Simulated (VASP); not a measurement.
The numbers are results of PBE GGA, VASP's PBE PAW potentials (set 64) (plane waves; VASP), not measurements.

A VASP calculation is set up with these files.

### POSCAR
```
CsI(110) slab
1
    4.6709346625     0.0000000000     0.0000000000
    0.0000000000     6.6056991691     0.0000000000
    0.0000000000     0.0000000000    25.2398441447
Cs I
3 3
Direct
  0.0000000000   0.5000000000   0.3691410000
  0.0000000000   0.0000000000   0.5000000000
  0.0000000000   0.5000000000   0.6308590000
  0.5000000000   0.0000000000   0.3691410000
  0.5000000000   0.5000000000   0.5000000000
  0.5000000000   0.0000000000   0.6308590000
```

**KPOINTS**
```
kpoints
0
gamma
 5 3 1
0 0 0
```

INCAR:
```
SYSTEM=CsI(110) slab
PREC=Normal; ENCUT=400; LREAL=.FALSE.
LASPH=.TRUE.
EDIFF=1E-5; NELM=100; NELMIN=4
ALGO=Normal; LMAXMIX=4
ISMEAR=0; SIGMA=0.05
GGA=PE
IBRION=2; NSW=50; ISIF=2
EDIFFG=-0.03
LWAVE=.TRUE.; LCHARG=.FALSE.
DIPOL=0.5 0.5 0.5
LDIPOL=.TRUE.; IDIPOL=3
```

POTCAR, in this order: Cs_sv I (PBE.64 set). Program: vasp_std.

The resulting files:

OSZICAR:
```
       N       E                     dE             d eps       ncg     rms          rms(c)
DAV:   1     0.391059488227E+03    0.39106E+03   -0.13503E+04   368   0.984E+02
DAV:   2     0.526164962961E+02   -0.33844E+03   -0.33262E+03   516   0.200E+02
DAV:   3    -0.140641712152E+02   -0.66681E+02   -0.66574E+02   368   0.954E+01
DAV:   4    -0.167860087658E+02   -0.27218E+01   -0.27194E+01   408   0.256E+01
DAV:   5    -0.168464816638E+02   -0.60473E-01   -0.60459E-01   440   0.377E+00    0.294E+00
DAV:   6    -0.161934276821E+02    0.65305E+00   -0.85510E-01   380   0.290E+00    0.208E+00
DAV:   7    -0.159485297480E+02    0.24490E+00   -0.75561E-01   380   0.277E+00    0.135E+00
DAV:   8    -0.159150562331E+02    0.33474E-01   -0.93722E-02   392   0.146E+00    0.410E-01
DAV:   9    -0.159124202918E+02    0.26359E-02   -0.18977E-02   376   0.471E-01    0.191E-01
DAV:  10    -0.159096454804E+02    0.27748E-02   -0.91875E-03   384   0.388E-01    0.118E-01
DAV:  11    -0.159102333166E+02   -0.58784E-03   -0.40949E-03   384   0.228E-01    0.936E-02
DAV:  12    -0.159128219861E+02   -0.25887E-02   -0.11633E-03   368   0.162E-01    0.434E-02
DAV:  13    -0.159134672395E+02   -0.64525E-03   -0.63138E-04   372   0.815E-02    0.406E-02
DAV:  14    -0.159142795957E+02   -0.81236E-03   -0.19961E-04   356   0.578E-02    0.228E-02
DAV:  15    -0.159146219088E+02   -0.34231E-03   -0.55251E-05   376   0.273E-02    0.859E-03
DAV:  16    -0.159149347030E+02   -0.31279E-03   -0.22918E-05   264   0.167E-02    0.413E-03
DAV:  17    -0.159151047892E+02   -0.17009E-03   -0.24982E-05   312   0.146E-02    0.356E-03
DAV:  18    -0.159152071397E+02   -0.10235E-03   -0.11241E-05   276   0.957E-03    0.203E-03
DAV:  19    -0.159152446838E+02   -0.37544E-04   -0.30630E-06   240   0.480E-03    0.178E-03
DAV:  20    -0.159152905110E+02   -0.45827E-04   -0.32088E-06   244   0.432E-03    0.690E-04
DAV:  21    -0.159153067128E+02   -0.16202E-04   -0.11813E-06   232   0.242E-03    0.129E-03
DAV:  22    -0.159153157281E+02   -0.90153E-05   -0.60082E-07   228   0.217E-03
   1 F= -.15915316E+02 E0= -.15915316E+02  d E =-.159153E+02
       N       E                     dE             d eps       ncg     rms          rms(c)
DAV:   1    -0.159158670670E+02   -0.56035E-03   -0.60806E-02   364   0.848E-01    0.290E-02
DAV:   2    -0.159159877826E+02   -0.12072E-03   -0.13688E-03   356   0.138E-01    0.131E-02
DAV:   3    -0.159159858303E+02    0.19523E-05   -0.12637E-05   288   0.177E-02    0.937E-03
DAV:   4    -0.159159840939E+02    0.17364E-05   -0.45658E-06   236   0.102E-02
   2 F= -.15915984E+02 E0= -.15915984E+02  d E =-.668366E-03
       N       E                     dE             d eps       ncg     rms          rms(c)
DAV:   1    -0.159166154433E+02   -0.62961E-03   -0.54592E-01   356   0.254E+00    0.850E-02
DAV:   2    -0.159177144710E+02   -0.10990E-02   -0.12296E-02   360   0.414E-01    0.402E-02
DAV:   3    -0.159177075739E+02    0.68971E-05   -0.12671E-04   400   0.536E-02    0.306E-02
DAV:   4    -0.159177050760E+02    0.24979E-05   -0.18484E-05   272   0.197E-02
   3 F= -.15917705E+02 E0= -.15917705E+02  d E =-.238935E-02
       N       E                     dE             d eps       ncg     rms          rms(c)
DAV:   1    -0.159156275279E+02    0.20800E-02   -0.21743E+00   336   0.509E+00    0.171E-01
DAV:   2    -0.159200305102E+02   -0.44030E-02   -0.49311E-02   360   0.833E-01    0.798E-02
DAV:   3    -0.159200229742E+02    0.75360E-05   -0.51124E-04   416   0.108E-01    0.606E-02
DAV:   4    -0.159200167397E+02    0.62345E-05   -0.82772E-05   368   0.409E-02
   4 F= -.15920017E+02 E0= -.15920017E+02  d E =-.470101E-02
       N       E                     dE             d eps       ncg     rms          rms(c)
DAV:   1    -0.159021013474E+02    0.17922E-01   -0.86810E+00   336   0.102E+01    0.345E-01
DAV:   2    -0.159201660098E+02   -0.18065E-01   -0.20192E-01   348   0.170E+00    0.162E-01
DAV:   3    -0.159200399638E+02    0.12605E-03   -0.20609E-03   408   0.220E-01    0.123E-01
DAV:   4    -0.159199599687E+02    0.79995E-04   -0.38920E-04   372   0.895E-02    0.804E-02
DAV:   5    -0.159200928239E+02   -0.13286E-03   -0.54348E-04   360   0.103E-01    0.324E-02
DAV:   6    -0.159203269173E+02   -0.23409E-03   -0.28651E-04   368   0.697E-02    0.249E-02
DAV:   7    -0.159203932889E+02   -0.66372E-04   -0.62053E-05   384   0.331E-02    0.206E-02
DAV:   8    -0.159204229252E+02   -0.29636E-04   -0.60580E-06   236   0.102E-02    0.160E-02
DAV:   9    -0.159205518787E+02   -0.12895E-03   -0.58365E-05   356   0.273E-02    0.942E-03
DAV:  10    -0.159205830136E+02   -0.31135E-04   -0.41758E-06   244   0.797E-03    0.999E-03
DAV:  11    -0.159206175906E+02   -0.34577E-04   -0.56568E-06   244   0.663E-03    0.439E-03
DAV:  12    -0.159206386504E+02   -0.21060E-04   -0.36065E-06   240   0.536E-03    0.611E-03
DAV:  13    -0.159206467887E+02   -0.81383E-05   -0.14060E-06   240   0.332E-03
   5 F= -.15920647E+02 E0= -.15920647E+02  d E =-.533106E-02
       N       E                     dE             d eps       ncg     rms          rms(c)
DAV:   1    -0.159175446545E+02    0.30940E-02   -0.18837E+00   340   0.485E+00    0.163E-01
DAV:   2    -0.159213375513E+02   -0.37929E-02   -0.42804E-02   352   0.789E-01    0.725E-02
DAV:   3    -0.159212819282E+02    0.55623E-04   -0.42425E-04   408   0.100E-01    0.551E-02
DAV:   4    -0.159212330923E+02    0.48836E-04   -0.72122E-05   368   0.381E-02    0.365E-02
DAV:   5    -0.159212113618E+02    0.21731E-04   -0.89131E-05   380   0.408E-02    0.155E-02
DAV:   6    -0.159212173214E+02   -0.59597E-05   -0.32178E-05   344   0.241E-02
   6 F= -.15921217E+02 E0= -.15921217E+02  d E =-.590159E-02
```

**OUTCAR**
```
------------------------ aborting loop because EDIFF is reached ----------------------------------------
  FORCE on cell =-STRESS in cart. coord.  units (eV):
  Direction    XX          YY          ZZ          XY          YZ          ZX
  --------------------------------------------------------------------------------------
  Total        0.3516495     -2.2018890     -0.2304933      0.0000000      0.0000000      0.0000000
  in kB        0.7234547     -4.5299849     -0.4741979      0.0000000      0.0000000      0.0000000
  external PRESSURE =      -1.4269094 kB  Pullay stress =       0.0000000 kB
  volume of cell :      778.77
      direct lattice vectors                 reciprocal lattice vectors
     4.670934662  0.000000000  0.000000000     0.214089914  0.000000000  0.000000000
     0.000000000  6.605699169  0.000000000     0.000000000  0.151384429  0.000000000
     0.000000000  0.000000000 25.239844145     0.000000000  0.000000000  0.039619896
 POSITION                                       TOTAL-FORCE (eV/Angst)
 -----------------------------------------------------------------------------------
      0.00000      3.30285      9.38065        -0.000000      0.000000      0.008107
      0.00000      0.00000     12.61992         0.000000      0.000000     -0.000000
      0.00000      3.30285     15.85919         0.000000      0.000000     -0.008107
      2.33547      0.00000      9.29586         0.000000     -0.000000      0.023929
      2.33547      3.30285     12.61992         0.000000      0.000000     -0.000000
      2.33547      0.00000     15.94398         0.000000     -0.000000     -0.023929
 -----------------------------------------------------------------------------------
    total drift:                               -0.000000      0.000000     -0.000000
  FREE ENERGIE OF THE ION-ELECTRON SYSTEM (eV)
  ---------------------------------------------------
  free  energy   TOTEN  =       -15.9212173214 eV

  energy  without entropy=      -15.9212173214  energy(sigma->0) =      -15.92121732

 reached required accuracy - stopping structural energy minimisation
```
(Selected blocks of OUTCAR.)

File CONTCAR:
```
CsI(110) slab
   1.00000000000000
     4.6709346624999997    0.0000000000000000    0.0000000000000000
     0.0000000000000000    6.6056991691000002    0.0000000000000000
     0.0000000000000000    0.0000000000000000   25.2398441447000010
  Cs              I
     3     3
Direct
     0.0000000000000000    0.5000000000000000    0.3716605168049902
     0.0000000000000000    0.0000000000000000    0.5000000000000000
     0.0000000000000000    0.5000000000000000    0.6283394831950098
     0.5000000000000000    0.0000000000000000    0.3683011266886579
     0.5000000000000000    0.5000000000000000    0.5000000000000000
     0.5000000000000000    0.0000000000000000    0.6316988733113421
```

The cell is a thin slab with vacuum, built from CsI (CsCl type): (110) face.
